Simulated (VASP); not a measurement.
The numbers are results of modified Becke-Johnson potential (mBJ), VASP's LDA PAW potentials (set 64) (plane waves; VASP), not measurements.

VASP ran on this input.

File KPOINTS_OPT:
```
k-points along high-symmetry lines
15
Line-mode
Reciprocal
  0.000000   0.000000   0.000000 ! GAMMA
  0.500000   0.500000   0.000000 ! S

  0.000000   0.000000   0.000000 ! GAMMA
  0.000000   0.000000   0.500000 ! Z

  0.000000   0.000000   0.000000 ! GAMMA
  0.500000   0.000000   0.000000 ! X

  0.000000   0.000000   0.000000 ! GAMMA
  0.000000   0.500000   0.000000 ! Y

  0.000000   0.000000   0.000000 ! GAMMA
  0.500000   0.000000   0.500000 ! U

  0.000000   0.000000   0.000000 ! GAMMA
  0.000000   0.500000   0.500000 ! T

  0.500000   0.500000   0.000000 ! S
  0.500000   0.500000   0.500000 ! R

  0.000000   0.000000   0.500000 ! Z
  0.500000   0.500000   0.500000 ! R
```

**INCAR**
```
PREC = Accurate
LREAL = .False.
LMAXMIX = 4   ! l cut-off of mixed one-centre charges
LCHARG = .False.
LASPH = .True.
ISMEAR = 0   ! Gaussian
EDIFF = 1E-6
ENCUT = 400   ! plane-wave cut-off (eV)
ISIF = 0
LWAVE = .False.
SYSTEM = Ge
ALGO = Normal
SIGMA = 0.05
LORBIT = 11
NELM = 200   ! most electronic steps
LMIXTAU = .True.
METAGGA = MBJ
```

POSCAR:
```
Ge
1
    5.6123526778     0.0000000000     0.0000000000
    0.0000000000     3.9767877979     0.0000000000
    0.0000000000     0.0000000000     3.9814426771
Ge
4
Direct
  0.0001031161   1.0000000000   1.0000000000
  0.2498968839   1.0000000000   0.5000000000
  0.5001031161   0.5000000000   0.5000000000
  0.7498968839   0.5000000000   1.0000000000
```

KPOINTS:
```
Automatic mesh
0
Gamma
6 8 8
0 0 0
```

POTCAR, in this order: Ge_d (LDA.64 set). Program: vasp_std. Read from the step before: WAVECAR.

Output of the run:

OUTCAR:
```
 ion  position               nearest neighbor table
   1  0.000  0.000  0.000-   4 2.43   4 2.43   2 2.43   2 2.43
   2  0.250  0.000  0.500-   3 2.43   3 2.43   1 2.43   1 2.43
   3  0.500  0.500  0.500-   2 2.43   2 2.43   4 2.43   4 2.43
   4  0.750  0.500  0.000-   1 2.43   1 2.43   3 2.43   3 2.43
  LATTYP: Found a simple orthorhombic cell.
 ALAT       =     3.9767877979
 B/A-ratio  =     1.0011705123
 C/A-ratio  =     1.4112778863
 Subroutine PRICEL returns following result:
  LATTYP: Found a body centered orthorhombic cell.
 ALAT       =     3.9767877979
 B/A-ratio  =     1.0011705123
 C/A-ratio  =     1.4112778863
 Subroutine GETGRP returns: Found  8 space group operations
The static configuration has the point symmetry C_2v.
 The point group associated with its full space group is D_2h.
The dynamic configuration has the point symmetry C_2v.
 Subroutine INISYM returns: Found  8 space group operations
 Subroutine IBZKPT returns following result:
 Found    100 irreducible k-points:

 Following reciprocal coordinates:
            Coordinates               Weight
  0.000000  0.000000  0.000000      1.000000
  0.166667  0.000000  0.000000      2.000000
  0.333333  0.000000  0.000000      2.000000
  0.500000  0.000000  0.000000      1.000000
  0.000000  0.125000  0.000000      2.000000
  0.166667  0.125000  0.000000      4.000000
  0.333333  0.125000  0.000000      4.000000
  0.500000  0.125000  0.000000      2.000000
  0.000000  0.250000  0.000000      2.000000
  0.166667  0.250000  0.000000      4.000000
  0.333333  0.250000  0.000000      4.000000
  0.500000  0.250000  0.000000      2.000000
  0.000000  0.375000  0.000000      2.000000
  0.166667  0.375000  0.000000      4.000000
  0.333333  0.375000  0.000000      4.000000
  0.500000  0.375000  0.000000      2.000000
  0.000000  0.500000  0.000000      1.000000
  0.166667  0.500000  0.000000      2.000000
  0.333333  0.500000  0.000000      2.000000
  0.500000  0.500000  0.000000      1.000000
  0.000000  0.000000  0.125000      2.000000
  0.166667  0.000000  0.125000      4.000000
  0.333333  0.000000  0.125000      4.000000
  0.500000  0.000000  0.125000      2.000000
  0.000000  0.125000  0.125000      4.000000
  0.166667  0.125000  0.125000      8.000000
  0.333333  0.125000  0.125000      8.000000
  0.500000  0.125000  0.125000      4.000000
  0.000000  0.250000  0.125000      4.000000
  0.166667  0.250000  0.125000      8.000000
  0.333333  0.250000  0.125000      8.000000
  0.500000  0.250000  0.125000      4.000000
  0.000000  0.375000  0.125000      4.000000
  0.166667  0.375000  0.125000      8.000000
  0.333333  0.375000  0.125000      8.000000
  0.500000  0.375000  0.125000      4.000000
  0.000000  0.500000  0.125000      2.000000
  0.166667  0.500000  0.125000      4.000000
  0.333333  0.500000  0.125000      4.000000
  0.500000  0.500000  0.125000      2.000000
   k-points           NKPTS =    100   k-points in BZ     NKDIM =    100   number of bands    NBANDS=     33
   number of dos      NEDOS =    301   number of ions     NIONS =      4
   total plane-waves  NPLWV =  31360
   dimension x,y,z NGX =    40 NGY =   28 NGZ =   28
   dimension x,y,z NGXF=    80 NGYF=   56 NGZF=   56
   ions per type =               4
   PREC   = accura    normal or accurate (medium, high low for compatibility)
   ISTART =      1    job   : 0-new  1-cont  2-samecut
   ICHARG =      0    charge: 1-file 2-atom 10-const
   ISPIN  =      1    spin polarized calculation?
   LNONCOLLINEAR =      F non collinear calculations
...
```

OSZICAR:
```
       N       E                     dE             d eps       ncg     rms          rms(c)
DAV:   1    -0.961279748082E+02   -0.96128E+02   -0.66114E+00  8294   0.334E+01    0.249E+00
DAV:   2    -0.962819021308E+02   -0.15393E+00   -0.30281E+00  6620   0.111E+01    0.205E+00
DAV:   3    -0.954099910904E+02    0.87191E+00   -0.26353E-01  7621   0.415E+00    0.131E+00
DAV:   4    -0.942567613380E+02    0.11532E+01   -0.28927E-01  6722   0.310E+00    0.392E-01
DAV:   5    -0.939876615623E+02    0.26910E+00   -0.25212E-01  6716   0.319E+00    0.211E-01
DAV:   6    -0.938134794019E+02    0.17418E+00   -0.72657E-02  6612   0.121E+00    0.723E-02
DAV:   7    -0.937388706798E+02    0.74609E-01   -0.36814E-03  8739   0.319E-01    0.323E-02
DAV:   8    -0.937174364490E+02    0.21434E-01   -0.23544E-03  7776   0.167E-01    0.181E-02
DAV:   9    -0.937295514365E+02   -0.12115E-01   -0.21673E-04  8475   0.190E-01    0.103E-02
DAV:  10    -0.937180182011E+02    0.11533E-01   -0.17462E-04  6865   0.545E-02    0.705E-03
DAV:  11    -0.937268280991E+02   -0.88099E-02   -0.31473E-05  5275   0.242E-02    0.262E-03
DAV:  12    -0.937261862404E+02    0.64186E-03   -0.11524E-06  4989   0.110E-02    0.181E-03
DAV:  13    -0.937263000725E+02   -0.11383E-03   -0.17916E-06  4900   0.720E-03    0.964E-04
DAV:  14    -0.937274714499E+02   -0.11714E-02   -0.40065E-07  4179   0.452E-03    0.724E-04
DAV:  15    -0.937276585531E+02   -0.18710E-03   -0.10187E-07  3470   0.256E-03    0.664E-04
DAV:  16    -0.937279397481E+02   -0.28120E-03   -0.26086E-08  3429   0.116E-03    0.480E-04
DAV:  17    -0.937282986304E+02   -0.35888E-03   -0.13059E-08  3407   0.113E-03    0.218E-04
DAV:  18    -0.937285141189E+02   -0.21549E-03   -0.74764E-09  3407   0.742E-04    0.643E-05
DAV:  19    -0.937286113496E+02   -0.97231E-04   -0.52365E-09  3408   0.576E-04    0.351E-05
DAV:  20    -0.937286026752E+02    0.86745E-05   -0.28528E-09  3406   0.393E-04    0.412E-05
DAV:  21    -0.937286164324E+02   -0.13757E-04   -0.11119E-09  3408   0.276E-04    0.363E-05
DAV:  22    -0.937286356299E+02   -0.19198E-04   -0.43641E-10  3408   0.146E-04    0.278E-05
DAV:  23    -0.937286554687E+02   -0.19839E-04   -0.18729E-10  3408   0.963E-05    0.178E-05
DAV:  24    -0.937286743850E+02   -0.18916E-04   -0.11187E-10  3408   0.693E-05    0.699E-06
DAV:  25    -0.937286772720E+02   -0.28870E-05   -0.45640E-11  3408   0.405E-05    0.550E-06
DAV:  26    -0.937286848757E+02   -0.76038E-05   -0.11529E-11  3408   0.316E-05    0.260E-06
DAV:  27    -0.937286821609E+02    0.27148E-05   -0.43509E-12  3408   0.156E-05    0.106E-06
DAV:  28    -0.937286823788E+02   -0.21789E-06   -0.28469E-12  3408   0.114E-05
   1 F= -.93728682E+02 E0= -.93728682E+02  d E =-.164379E-13
       N       E                     dE             ncg
       N       E                     dE             ncg
```

OUTCAR:
```
------------------------ aborting loop because EDIFF is reached ----------------------------------------
  volume of cell :       88.86
      direct lattice vectors                 reciprocal lattice vectors
     5.612352678  0.000000000  0.000000000     0.178178396  0.000000000  0.000000000
     0.000000000  3.976787798  0.000000000     0.000000000  0.251459231  0.000000000
     0.000000000  0.000000000  3.981442677     0.000000000  0.000000000  0.251165239
 POSITION                                       TOTAL-FORCE (eV/Angst)
 -----------------------------------------------------------------------------------
      0.00058      0.00000      0.00000        -0.015833      0.000000     -0.000000
      1.40251      0.00000      1.99072         0.015833     -0.000000      0.000000
      2.80676      1.98839      1.99072        -0.015833      0.000000     -0.000000
      4.20869      1.98839      0.00000         0.015833      0.000000      0.000000
 -----------------------------------------------------------------------------------
    total drift:                               -0.000000      0.000000      0.000000
  FREE ENERGIE OF THE ION-ELECTRON SYSTEM (eV)
  ---------------------------------------------------
  free  energy   TOTEN  =       -93.7286823788 eV

  energy  without entropy=      -93.7286823788  energy(sigma->0) =      -93.72868238

     CMBJ =    1.0000

     CMBJA=   -0.0120

     CMBJB=    1.0230

     CMBJE=    0.5000

    CMBJ =    1.2172

 total charge

# of ion       s       p       d       tot
------------------------------------------
    1        1.006   1.281  10.023  12.310
    2        1.006   1.281  10.023  12.310
    3        1.006   1.281  10.023  12.310
    4        1.006   1.281  10.023  12.310
--------------------------------------------------
tot          4.024   5.123  40.093  49.240
```
(Selected blocks of OUTCAR.)

File OUTCAR:
```
 val. band max:        5.2689220748   @ k =   0.0000   0.0000   0.0000

 cond. band min:       6.0429504949   @ k =   0.5000   0.5000   0.0000


 Fermi energy:         5.5047767984

 k-point     1 :       0.0000    0.0000    0.0000
  band No.  band energies     occupation
      1     -20.1010      2.00000
      2     -20.1005      2.00000
      3     -20.0677      2.00000
      4     -20.0673      2.00000
      5     -20.0668      2.00000
      6     -19.9996      2.00000
      7     -19.9994      2.00000
      8     -19.9983      2.00000
      9     -19.9981      2.00000
     10     -19.8838      2.00000
     11     -19.8838      2.00000
     12     -19.8390      2.00000
     13     -19.8383      2.00000
     14     -19.8128      2.00000
     15     -19.8120      2.00000
     16     -19.8107      2.00000
     17     -19.7759      2.00000
     18     -19.7747      2.00000
     19     -19.7588      2.00000
     20     -19.7583      2.00000
     21      -7.4799      2.00000
     22      -3.4981      2.00000
     23      -3.4946      2.00000
     24       2.1815      2.00000
     25       2.1969      2.00000
     26       5.2372      2.00000
     27       5.2509      2.00000
     28       5.2689      2.00000
     29       6.2321      0.00000
     30       6.4399      0.00000
     31       6.4599      0.00000
     32       8.0754      0.00000
     33       8.0758      0.00000

 k-point     2 :       0.1667    0.0000    0.0000
  band No.  band energies     occupation
      1     -20.0991      2.00000
      2     -20.0985      2.00000
      3     -20.0702      2.00000
      4     -20.0694      2.00000
      5     -20.0683      2.00000
      6     -20.0279      2.00000
      7     -19.9941      2.00000
      8     -19.9899      2.00000
      9     -19.9654      2.00000
     10     -19.9129      2.00000
     11     -19.8716      2.00000
     12     -19.8551      2.00000
     13     -19.8247      2.00000
     14     -19.8097      2.00000
     15     -19.8088      2.00000
...
```

mBJ is a potential without an energy functional, so only the levels count.

The compound is Ge in the diamond structure. This cell is a film held at an in-plane strain of +0 % and +0 %.
